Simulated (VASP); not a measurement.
A VASP 6.6.1 single-point calculation on Sr2C

INCAR

```
ISMEAR = -1
LASPH = .TRUE.
NELECT = 30
NBANDS = 19
LWAVE = .FALSE.
SIGMA = 0.02
NELM = 88
ISIF = 2
LCHARG = .FALSE.
ENCUT = 520
GGA = PS
PREC = Accurate
IBRION = -1
NSW = 0
EDIFF = 1E-7
LREAL = .FALSE.
```

KPOINTS

```
KPOINTS created by Atomic Simulation Environment
0
Gamma
6 6 6
0 0 0
```

POSCAR

```
C  Sr
 1.0000000000000000
     0.0000000000000000    3.3601424488749654    3.3601424488749654
     3.3601424488749654    0.0000000000000000    3.3601424488749654
     3.3601424488749654    3.3601424488749654   -0.0000000000000000
 C   Sr
   1   2
Cartesian
 -0.0000000000000000 -0.0000000000000000 -0.0000000000000000
  1.6800712244374825  1.6800712244374825  1.6800712244374825
  5.0402136733124472  5.0402136733124472  5.0402136733124472
```

The recommended PBE PAW datasets give the neutral cell 24 valence electrons.

Command

```
mpirun -np 1 vasp_std
```

OSZICAR

```
N       E                     dE             d eps       ncg     rms          rms(c)
DAV:   1     0.180850036752E+03    0.18085E+03   -0.15438E+04   608   0.149E+03
DAV:   2     0.256567286248E+02   -0.15519E+03   -0.15076E+03   775   0.296E+02
DAV:   3     0.139439569953E+02   -0.11713E+02   -0.11414E+02   968   0.624E+01
DAV:   4     0.135655999905E+02   -0.37836E+00   -0.37599E+00   887   0.968E+00
DAV:   5     0.135567121475E+02   -0.88878E-02   -0.88778E-02   892   0.122E+00    0.441E+01
DAV:   6     0.123171228728E+02   -0.12396E+01   -0.35142E+01   696   0.212E+01    0.416E+01
DAV:   7     0.128209105382E+02    0.50379E+00   -0.30964E+00   764   0.685E+00    0.227E+01
DAV:   8     0.128152411500E+02   -0.56694E-02   -0.69214E-01   888   0.319E+00    0.173E+00
DAV:   9     0.128372006115E+02    0.21959E-01   -0.21714E-01   904   0.166E+00    0.631E-01
DAV:  10     0.128378139466E+02    0.61334E-03   -0.16172E-02   893   0.594E-01    0.345E-01
DAV:  11     0.128379664718E+02    0.15253E-03   -0.25146E-03   955   0.423E-01    0.183E-01
DAV:  12     0.128379786701E+02    0.12198E-04   -0.21561E-04   765   0.103E-01    0.586E-02
DAV:  13     0.128379808789E+02    0.22088E-05   -0.64989E-05   868   0.368E-02    0.403E-02
DAV:  14     0.128379808695E+02   -0.94469E-08   -0.41381E-06   724   0.129E-02    0.117E-02
DAV:  15     0.128379807486E+02   -0.12086E-06   -0.28532E-06   876   0.872E-03    0.106E-03
DAV:  16     0.128379806951E+02   -0.53560E-07   -0.97361E-08   493   0.181E-03
   1 F= 0.12837981E+02 E0= 0.12839923E+02  d E =-.388489E-02
```

It converged. Results: pressure 72.0 GPa.

**Question.** Why shouldn't this run be trusted?

**Answer.** Wrong number of electrons. On sound settings PBEsol gives a gap of -0.12 eV on its mesh and a pressure of -1.5 GPa for the intended cell.

The VASP run behind this (3 atoms in its input) took 30 s of wall time on one MPI rank of Intel Xeon Platinum 8488C. The host was shared with other jobs.
